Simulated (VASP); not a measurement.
Calculation: PBE GGA, VASP's PBE PAW potentials (set 64) (plane waves; VASP 6.6.1).

The input files of a VASP run:

**INCAR**
```
SYSTEM = Re
PREC = Accurate
ENCUT = 300
EDIFF = 1E-6
NELM = 100
ALGO = Normal
LREAL = .FALSE.
LASPH = .TRUE.
ISMEAR = 1
SIGMA = 0.05
GGA = PE
LMAXMIX = 6
LWAVE = .FALSE.
LCHARG = .FALSE.
ISIF = 2
NEDOS = 601
LORBIT = 11
```

### POSCAR
```
Re
1
    2.8070560000     0.0000000000     0.0000000000
   -1.4035280000     2.4309820000     0.0000000000
    0.0000000000     0.0000000000     9.0702510000
Re
4
Direct
  0.0000000000   0.0000000000   0.0000000000
  0.0000000000   0.0000000000   0.5000000000
  0.3333330000   0.6666670000   0.2500000000
  0.6666670000   0.3333330000   0.7500000000
```

**KPOINTS**
```
Automatic
0
gamma
 17 17 5
0.5 0.5 0.5
```

POTCAR, in this order: Re (PBE.64 set). Program: vasp_std.

Output of the run:

File OSZICAR:
```
       N       E                     dE             d eps       ncg     rms          rms(c)
DAV:   1     0.926679761676E+02    0.92668E+02   -0.98150E+03 17330   0.159E+03
DAV:   2    -0.317915516088E+02   -0.12446E+03   -0.11747E+03 16422   0.751E+02
DAV:   3    -0.491120742880E+02   -0.17321E+02   -0.15841E+02 16054   0.241E+02
DAV:   4    -0.519742622566E+02   -0.28622E+01   -0.26242E+01 15476   0.854E+01
DAV:   5    -0.524510037094E+02   -0.47674E+00   -0.43998E+00 16106   0.272E+01    0.568E+01
DAV:   6    -0.502145273823E+02    0.22365E+01   -0.32838E+00 15248   0.399E+01    0.217E+01
DAV:   7    -0.495411118816E+02    0.67342E+00   -0.21842E+00 17022   0.297E+01    0.118E+00
DAV:   8    -0.495384559523E+02    0.26559E-02   -0.23076E-01 17336   0.752E+00    0.873E-01
DAV:   9    -0.495311767188E+02    0.72792E-02   -0.75007E-02 17392   0.477E+00    0.342E-01
DAV:  10    -0.495313632831E+02   -0.18656E-03   -0.12941E-02 16056   0.137E+00    0.889E-02
DAV:  11    -0.495316994438E+02   -0.33616E-03   -0.40198E-03 16976   0.634E-01    0.486E-02
DAV:  12    -0.495318495210E+02   -0.15008E-03   -0.14594E-03 17352   0.233E-01    0.380E-02
DAV:  13    -0.495319048581E+02   -0.55337E-04   -0.58141E-04 14304   0.152E-01    0.463E-03
DAV:  14    -0.495319258940E+02   -0.21036E-04   -0.21235E-04 11912   0.487E-02    0.612E-03
DAV:  15    -0.495319354020E+02   -0.95080E-05   -0.95569E-05 11016   0.338E-02    0.214E-03
DAV:  16    -0.495319392328E+02   -0.38308E-05   -0.42339E-05 10264   0.249E-02    0.563E-03
DAV:  17    -0.495319411559E+02   -0.19231E-05   -0.19250E-05  9644   0.180E-02    0.261E-03
DAV:  18    -0.495319419922E+02   -0.83636E-06   -0.90336E-06  9240   0.165E-02
   1 F= -.49531942E+02 E0= -.49532024E+02  d E =0.245468E-03
```

**OUTCAR**
```
------------------------ aborting loop because EDIFF is reached ----------------------------------------
  FORCE on cell =-STRESS in cart. coord.  units (eV):
  Direction    XX          YY          ZZ          XY          YZ          ZX
  --------------------------------------------------------------------------------------
  Total       -5.3200928     -5.3200936     -5.9928544      0.0000000      0.0000000      0.0000000
  in kB     -137.7138633   -137.7138853   -155.1287096      0.0000000      0.0000000      0.0000000
  external PRESSURE =    -143.5188194 kB  Pullay stress =       0.0000000 kB
  volume of cell :       61.89
      direct lattice vectors                 reciprocal lattice vectors
     2.807056000  0.000000000  0.000000000     0.356245119  0.205678199  0.000000000
    -1.403528000  2.430982000  0.000000000     0.000000000  0.411356398  0.000000000
     0.000000000  0.000000000  9.070251000     0.000000000  0.000000000  0.110250532
 POSITION                                       TOTAL-FORCE (eV/Angst)
 -----------------------------------------------------------------------------------
      0.00000      0.00000      0.00000        -0.000000      0.000000     -0.000000
      0.00000      0.00000      4.53513        -0.000000      0.000000     -0.000000
     -0.00000      1.62066      2.26756         0.000000     -0.000000      0.000000
      1.40353      0.81033      6.80269        -0.000000      0.000000      0.000000
 -----------------------------------------------------------------------------------
    total drift:                                0.000000     -0.000000      0.000000
  FREE ENERGIE OF THE ION-ELECTRON SYSTEM (eV)
  ---------------------------------------------------
  free  energy   TOTEN  =       -49.5319419922 eV

  energy  without entropy=      -49.5321874598  energy(sigma->0) =      -49.53202381

 total charge

# of ion       s       p       d       tot
------------------------------------------
    1        0.601   0.622   4.778   6.002
    2        0.601   0.622   4.778   6.002
    3        0.602   0.624   4.746   5.973
    4        0.602   0.624   4.746   5.973
--------------------------------------------------
tot          2.407   2.493  19.049  23.949
```
(Selected blocks of OUTCAR.)

At this cut-off the stress carries a Pulay error, which pulls relaxed volumes low.

The structure is a double-hexagonal (dhcp) stacking from a computed database's Re entry, not rhenium's hcp ground state. The cell was scaled and not relaxed at this level: it is stretched, which is the main cause of the large negative pressure. The run is one of a series of settings (NEDOS = 601, KPOINTS 17×17×5 Γ-centred mesh shifted by (0.5, 0.5, 0.5) against the base run), some of them coarse on purpose. VASP warned that the highest band is occupied, so more bands are needed.
